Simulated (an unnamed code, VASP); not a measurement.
## CoS2 (1T CoS2 monolayer): VASP beside the unnamed code

Aim: how closely do two programs agree when they are given the same cell, functional and k mesh? Of the first pair: The structure shown is the start of the unnamed-code relaxation below; VASP solves that cell, so the two are compared at the walk's first step.

Main program and level: unnamed code; plane waves, with VASP 6.6.1 beside it; PBE, DFT+U.

## 1. Starting point

The cell holds 3 atoms: 1 Co and 2 S. Cell: a = 3.169 Å, b = 3.169 Å, c = 15.670 Å, α = 90.0°, β = 90.0°, γ = 120.0°. As first built, before any earlier steps moved the atoms or strained the cell (in the runner's words): own sheet built from covalent radii; start for a relaxation. Vacuum lies along c.

## 2. The unnamed code: relaxation, PBE, DFT+U

The unnamed code runs on its PAW soft_1 files.

The two programs are compared at the cell with which this relaxation starts, whose forces are those of its first step.

File input.yaml:

```yaml
crystal:
  lattice:
    - [3.16932, 0.0, 0.0]
    - [-1.58466, 2.744712, 0.0]
    - [0.0, 0.0, 15.67]
  atoms:
    - { symbol: Co, position: [0.0, 0.0, 0.5], spin: 3.0 }
    - { symbol: S, position: [0.33333333, 0.66666667, 0.58505995] }
    - { symbol: S, position: [0.66666667, 0.33333333, 0.41494005] }
magnetization:
  spin_polarized: true
kpoints:
  mp_grid: { grid: [6, 6, 1] }
scf:
  occupations: { method: fermi_dirac, width: 0.05 }
  max_iter: 100
  lower_state_search: "off"
hamiltonian:
  xc: pbe
  hubbard: { sites: [{ species: Co, l: d, u_eff: 3.5 }] }
  pseudopotentials: { kind: paw, paw: { folder: soft_1 } }
relax:
  adjacent_minimum: "off"
  f_tol: 0.05
  max_steps: 40
  cell: { fix: [c, alpha, beta] }
```

The run is started by

```
> dft run input.yaml --threads 4 --pin off --max-ram 10240MiB --backend cpu --events-out ev --progress --plain --runs-dir out
```

Numbers of over 12 decimals in the logs are rounded to 6 here.

The log of the run:

```text
Co: projections on atomic orbitals take those of the free atom [Ne] 3s2 3p6 3d7 4s2, of charge +0.00 (hamiltonian.pseudopotentials.projection_atoms); the dataset's partial waves leave at most 1.3e-6 of an orbital's norm unspanned inside its sphere
S: projections on atomic orbitals take those of the free atom [Ne] 3s2 3p4, of charge +0.00 (hamiltonian.pseudopotentials.projection_atoms); the dataset's partial waves leave at most 1.5e-7 of an orbital's norm unspanned inside its sphere
Engine: dft, aarch64-unknown-linux-gnu
Pseudopotentials: kind: paw
Pseudopotential: Co, paw, valence charge 17, recommended cutoff 420 eV (normal), soft_1/Co.paw
Pseudopotential: S, paw, valence charge 6, recommended cutoff 420 eV (normal), soft_1/S.paw
Functional definition: PBE
  parameter kappa = 0.804
  parameter beta = 0.066725
  exchange = pbe_x(kappa = kappa, mu = beta*pi^2/3)
  correlation = pbe_c(beta = beta)
Crystal: 3 atoms, lattice volume = 136.311 Å³
Basis set: ecut = 420 eV, 2681 PW (Γ), exchange–correlation on 48×48×216 points (8 copies of the dense FFT grid, shifted against one another)
Bands: 20, of which v1, the nominal top of the filled ones, is band 15 counted from 1 (14 counted from 0)
Symmetry: 12 space group operations
Space group: P-3m1 (ITA 164), of the structure as read, at distance tolerance 5.1e-5 Å
Magnetic group: BNS 164.85 (UNI 1315), of the structure as read, at distance tolerance 5.1e-5 Å
k-points: 7 of 36
Non-local potential: Co, projectors of the file, l = 0: 3, l = 1: 2, l = 2: 3, l = 3: 1
Non-local potential: S, projectors of the file, l = 0: 2, l = 1: 2, l = 2: 1
PAW form: soft (Blöchl's): semilocal exchange-correlation on the pseudo side does not see the compensation charge
PAW one-centre angular grid: Co, 590 points (default); XC on 64 Gauss nodes
PAW one-centre angular grid: S, 110 points (default); XC on 64 Gauss nodes
Initial density: superposition of atomic densities (neutral atoms: chi_scale 0, normalization atom)
Starting moments: Σ|m| = 3 μB on 1 of 3 sites
Initial wavefunctions: pseudopotential atomic-orbital guess
Functional: x = pbe(κ = 0.804, μ = 0.219515), c = pbe(β = 0.066725)
SCF iter   1: F=—  HF=-6927.279129 eV  |F-HF|=—  |Δ(HF+E_count)|=         —  Δρ=5.64e-2 (↑2.41e-2 ↓5.64e-2)  dr2=2.56e0  dr2_m=1.91e0  M=1.661 μB ∫|m|=1.910 μB  β_m=0.30  ethr=3.10e-3  ⟨swp⟩=11.0  Hψ=2052  notcnv=0
preconditioner: auto → none  [metal: Δε(μ)=0.056 eV  Ē_g=9.996 eV  σ=0.050 eV  W_gap=0.26  n_scr=10 (ndim 8)  ℏωp=14.6 eV  f_vac=0.605  D(μ)=5.09/eV (n_scr^D=54)  sad-step TF]
SCF iter   2: F=—  HF=-6927.453171 eV  |F-HF|=—  |Δ(HF+E_count)|=   1.74e-1  Δρ=3.45e-2 (↑3.45e-2 ↓1.18e-2)  dr2=1.00e0  dr2_m=5.29e-1  M=2.334 μB ∫|m|=2.434 μB  β_m=0.30  ethr=3.10e-3  ⟨swp⟩=2.6  Hψ=542  notcnv=0  defer=8
SCF iter   3: F=—  HF=-6927.354085 eV  |F-HF|=—  |Δ(HF+E_count)|=   9.91e-2  Δρ=5.00e-2 (↑3.13e-2 ↓5.00e-2)  dr2=6.53e-1  dr2_m=2.02e0  M=1.645 μB ∫|m|=1.954 μB  β_m=0.30  ethr=3.10e-3  ⟨swp⟩=2.6  Hψ=510  notcnv=0  defer=7
Mixer restart at iter 3: flushing history
spin-set hold released at iteration 3 (the charge has settled, or the pull on large starting moments outlasts its swing): the magnetisation degrees of freedom join the quasi-Newton model from the next iteration; the mixer history was flushed
SCF iter   4: F=—  HF=-6927.769711 eV  |F-HF|=—  |Δ(HF+E_count)|=   4.16e-1  Δρ=3.17e-2 (↑3.17e-2 ↓2.55e-2)  dr2=4.63e0  dr2_m=2.52e-2  M=2.534 μB ∫|m|=2.636 μB  β_m=0.26  ethr=2.25e-3  ⟨swp⟩=3.6  Hψ=569  notcnv=0  defer=7
SCF iter   5: F=—  HF=-6928.295712 eV  |F-HF|=—  |Δ(HF+E_count)|=   5.26e-1  Δρ=1.03e-1 (↑2.21e-2 ↓1.03e-1)  dr2=1.08e1  dr2_m=4.55e0  M=0.556 μB ∫|m|=1.411 μB  β_m=0.02  ethr=2.25e-3  ⟨swp⟩=4.4  Hψ=760  notcnv=0  defer=6  recentre
SCF iter   6: F=—  HF=-6927.581746 eV  |F-HF|=—  |Δ(HF+E_count)|=   7.14e-1  Δρ=3.02e-2 (↑3.02e-2 ↓2.86e-2)  dr2=3.39e-2  dr2_m=1.06e0  M=1.532 μB ∫|m|=1.890 μB  β_m=0.01  ethr=2.25e-3  ⟨swp⟩=3.7  Hψ=642  notcnv=0  defer=8
SCF iter   7: F=—  HF=-6927.749302 eV  |F-HF|=—  |Δ(HF+E_count)|=   1.68e-1  Δρ=5.44e-2 (↑2.99e-2 ↓5.44e-2)  dr2=9.77e-1  dr2_m=2.16e0  M=0.752 μB ∫|m|=1.646 μB  β_m=0.06  ethr=1.17e-4  ⟨swp⟩=2.6  Hψ=599  notcnv=0  defer=8
SCF iter   8: F=—  HF=-6928.017090 eV  |F-HF|=—  |Δ(HF+E_count)|=   2.68e-1  Δρ=5.73e-2 (↑2.44e-2 ↓5.73e-2)  dr2=2.05e0  dr2_m=2.00e0  M=0.558 μB ∫|m|=1.450 μB  β_m=0.11  ethr=1.17e-4  ⟨swp⟩=2.9  Hψ=502  notcnv=0  defer=8
SCF iter   9: F=—  HF=-6928.252377 eV  |F-HF|=—  |Δ(HF+E_count)|=   2.35e-1  Δρ=3.69e-2 (↑1.91e-2 ↓3.69e-2)  dr2=9.20e-1  dr2_m=9.21e-1  M=0.556 μB ∫|m|=1.206 μB  β_m=0.55  ethr=1.17e-4  ⟨swp⟩=3.1  Hψ=629  notcnv=0  defer=8
[...]
the starting moments were not kept: the SCF closed with an absolute magnetisation of 7.0e-5 μB, where they sum to 3 μB in size (1 site). That is at most 0.1 of that sum. Measured as dr2_m measures the in/out step, that magnetisation stands 1.5e-9 eV from none, at or under the dr2_threshold of 3.0e-7 eV: it is no larger than a step whose dr2_m would equal this threshold.
SCF 3 converged in 11 iterations: F = -6928.644989 eV  dr2 = 1.83e-10
relax step   3: F+E_penalty+E_count = -6928.64498941 eV  Δ(F+E_penalty+E_count) = -2.361e-3 eV  max|allowed force component| = 3.692e-3 eV/Å  Δτ_max = 0.0199 Å  P = +0.007 GPa  Ω = 138.398 Å³  energy of the carried Pulay correction = -2.875e-4 eV  fix = [c, alpha, beta]  reactions: c +0.010 GPa  (11 SCF iters, dr2 threshold 3.00e-7 eV, accepted)
Initial wavefunctions: pseudopotential atomic-orbital guess (no wavefunctions were taken with the density)
[...]
eigensolver tolerance schedule: the retry pair's looser diagonalisation over-reported the residual by 12360.75 of it (diagonalisation noise at an unbounded share of the residual, at the tolerance the schedule requests for it); recorded, not acted on — ethr = c·dr2/N_el stays at c = 1.0e-1
preconditioner: auto → none  [insulator: Δε(μ)=0.284 eV  Ē_g=9.457 eV  σ=0.050 eV  W_gap=0.79  n_scr=10 (ndim 8)  ℏωp=14.5 eV  f_vac=0.619  D(μ)=2.00/eV (n_scr^D=8)  ε∞_Penn≈3.3]
[...]
SCF iter   5: F=—  HF=-6928.645348 eV  |F-HF|=—  |Δ(HF+E_count)|=   1.50e-6  Δρ=9.58e-7 (↑9.00e-7 ↓9.58e-7)  dr2=1.13e-9  dr2_m=4.38e-11  M=0.000 μB ∫|m|=0.000 μB  β_m=0.42  ethr=1.28e-10  ⟨swp⟩=2.0  Hψ=388  notcnv=0
SCF iter   6: F=—  HF=-6928.645349 eV  |F-HF|=—  |Δ(HF+E_count)|=   1.14e-6  Δρ=5.28e-7 (↑5.28e-7 ↓4.71e-7)  dr2=2.56e-10  dr2_m=3.86e-11  M=0.000 μB ∫|m|=0.000 μB  β_m=0.54  ethr=3.91e-12  ⟨swp⟩=3.2  Hψ=501  notcnv=0
iter 7 met the thresholds in force, and the SCF goes on: an eigenvalue changes by 4.71 meV, over its tolerance of 0.05 meV (output.eigenvalues, Limitations)
SCF iter   7: F=-6928.645350 eV  HF=-6928.645350 eV  |F-HF|=2.26e-8  |Δ(HF+E_count)|=   4.45e-7  Δρ=1.84e-7 (↑1.48e-7 ↓1.84e-7)  dr2=1.56e-11  dr2_m=2.82e-11  M=0.000 μB ∫|m|=0.000 μB  β_m=0.77  ethr=1.00e-12  ⟨swp⟩=5.8  Hψ=1635  notcnv=0
iter 8 met the thresholds in force, and the SCF goes on: an eigenvalue changes by 0.35 meV, over its tolerance of 0.05 meV (output.eigenvalues, Limitations)
SCF iter   8: F=-6928.645350 eV  HF=-6928.645350 eV  |F-HF|=5.78e-10  |Δ(HF+E_count)|=   2.21e-8  Δρ=1.19e-7 (↑1.19e-7 ↓1.05e-7)  dr2=6.86e-12  dr2_m=1.47e-11  M=0.000 μB ∫|m|=0.000 μB  β_m=1.00  ethr=1.00e-12  ⟨swp⟩=6.1  Hψ=1447  notcnv=0
Mixer restart at iter 8: flushing history
SCF iter   9: F=-6928.645350 eV  HF=-6928.645350 eV  |F-HF|=1.17e-10  |Δ(HF+E_count)|=  5.90e-10  Δρ=2.26e-7 (↑6.39e-8 ↓2.26e-7)  dr2=1.43e-10  dr2_m=8.94e-12  M=0.000 μB ∫|m|=0.000 μB  β_m=1.00  ethr=1.00e-12  ⟨swp⟩=1.0  Hψ=280  notcnv=0  κ⁻¹=1.0e0(r=1)
SCF iter  10: F=-6928.645350 eV  HF=-6928.645350 eV  |F-HF|=5.73e-11  |Δ(HF+E_count)|=  9.09e-13  Δρ=2.06e-7 (↑2.06e-7 ↓5.15e-8)  dr2=7.00e-11  dr2_m=8.62e-12  M=0.000 μB ∫|m|=0.000 μB  β_m=1.00  ethr=1.00e-12  ⟨swp⟩=1.0  Hψ=280  notcnv=0  κ⁻¹=1.9e-2(r=2)
SCF iter  11: F=-6928.645350 eV  HF=-6928.645350 eV  |F-HF|=8.19e-12  |Δ(HF+E_count)|=  1.82e-12  Δρ=9.52e-8 (↑4.96e-8 ↓9.52e-8)  dr2=3.52e-12  dr2_m=6.40e-12  M=0.000 μB ∫|m|=0.000 μB  ethr=1.00e-12  ⟨swp⟩=5.9  Hψ=1362  notcnv=0
the starting moments were not kept: the SCF closed with an absolute magnetisation of 1.2e-5 μB, where they sum to 3 μB in size (1 site). That is at most 0.1 of that sum.
SCF 4 converged in 11 iterations: F = -6928.645350 eV  dr2 = 3.52e-12
relax step   4: F+E_penalty+E_count = -6928.64534977 eV  Δ(F+E_penalty+E_count) = -3.604e-4 eV  max|allowed force component| = 3.544e-3 eV/Å  Δτ_max = 0.0000 Å  P = +0.007 GPa  Ω = 138.398 Å³  fix = [c, alpha, beta]  reactions: c +0.010 GPa  stress off target by 5.04e-3 GPa on what of the cell is left free  SCF on the basis re-selected at this cell (its energy is not comparable with the rows above)  (11 SCF iters)
basis re-selected at this cell: Δ(F+E_penalty+E_count) = -3.604e-4 eV, ΔP = -0.000 GPa vs the last step (what re-selecting the basis moved, of the pressure what is left beyond the Pulay correction that the steps carried, after the strain that the cell walked since its last selection, with what the two solves' SCF thresholds leave and, on support functions, any second-order correction that the steps lacked; it is no m [...]
SCF converged after 11 iterations
an eigenvalue changed by more than its tolerance at an iteration that met the thresholds in force, so the SCF went on 2 times, its first undamped step at iteration 8: the last check found none over its tolerance
Magnetization: 0.0000 μB (14.5000 up, 14.5000 down)
Absolute magnetization: 0.0000 μB (∫|ρ↑−ρ↓|, with the PAW one-centre terms)
Spin contamination: 0.0000 ħ² per cell (⟨S²⟩ above its minimum at these occupations)
Per-site moments (μB) at R_I (Å): [(-5.333149833295861e-6, 0.927238), (2.365643303233769e-6, 0.927238), (2.365643303159837e-6, 0.927238)]
Free energy (F): -6928.645350 eV
Harris-Foulkes:  -6928.645350 eV  (|F-HF|=8.19e-12)
Internal energy: -6928.628672 eV  (E = F + TS)
E sigma→0 (E₀):  -6928.637011 eV
Entropy (-TS):   -0.016678 eV (-5.559 meV/atom)
Fermi energy:    -1.108378 eV
--- Per-component energies (eV) ---
  E_band       = -655.751508
  E_kinetic    = 503.690693
  E_local      = -17820.469796  (includes V_loc(G=0)·N_el)
  E_nonlocal   = 506.530779
  E_hartree    = 8512.477473
  E_xc         = -268.970305
  E_vxc        = -282.769710  (∫ρ·V_xc dr)
  E_hubbard    = 2.255659  (on-site DFT+U / exact-exchange correction)
  E_vhub       = -9.163168  (the Hubbard potential's part of the band-sum identity)
  E_paw        = -2791.152247  (= ΣΔE_a)
  E_vpaw       = -578.525228  (= ΣTr[D̂ρ^β])
  E_aug_tail   = -0.000025  (compensation charges beyond the density's cutoff)
  E_ewald      = 4427.009097
  E_smearing   = -0.016678  (= −TS)
  E_closure    = -0.000000  (closes the sum)
  Σ components = -6928.645350   (vs F -6928.645350, Δ=0.00e0)
--- Forces (eV/Å), atoms counted from 1 ---
  atom   1  Co    -0.00000000     0.00000000     0.00000000
  atom   2  S      0.00000000     0.00000000     0.00354373
  atom   3  S     -0.00000000    -0.00000000    -0.00354373
  max |Σ_I F_I| component: 1.16e-18 eV/Å
--- Stress (GPa, compression-positive) ---
        0.005037       0.000000      -0.000000
        0.000000       0.005037      -0.000000
       -0.000000      -0.000000       0.009936
  P = ⅓ Tr σ = 0.0067 GPa (0.067 kbar)
Occupation matrices written to <dir>
--- Relaxed structure (3 steps of the walk, 3 accepted, 1 SCFs on fresh bases) ---
  F+E_penalty+E_count = -6928.64534977 eV   max|allowed force component| = 3.544e-3 eV/Å   (the final SCF, on the basis selected at the relaxed cell)
  cell:  # Å, volume = 138.3980 Å³
    - [3.193487, 0, 0]
    - [-1.596743, 2.765640, 0]
    - [0, 0, 15.67]
  atoms:
    - { symbol: Co, position: [0, 0, 0.500000] }
    - { symbol: S, position: [0.333333, 0.666667, 0.582057] }
    - { symbol: S, position: [0.666667, 0.333333, 0.417943] }
```

Run time: 8.9 s. Hardware: 4 threads of Arm Neoverse V1, shared host; peak memory 0.39 GiB.

In the SCF lines HF is the Harris–Foulkes energy and dr2 the Hartree energy of the density residual, in eV; the loop may stop once dr2 is under the threshold and the program's other checks hold. Hψ counts applications of the Hamiltonian.

(Part 1 of 3 ends here.)

[Lines on the potential files, build, host, timing and source positions are cut from VASP's logs without a mark.]

[Logs are printed without paths, hosts, clocks, repeated set-up lines and the standing remarks that a program may print on its own settings, such as how far it seeks lower states.]

[Hosts, paths, dates, database ids (printed as entryN), source tags and the programs' standing remarks are cut or masked in the printed files.]

[VASP runs that did not converge can be left out without a line of their own.]
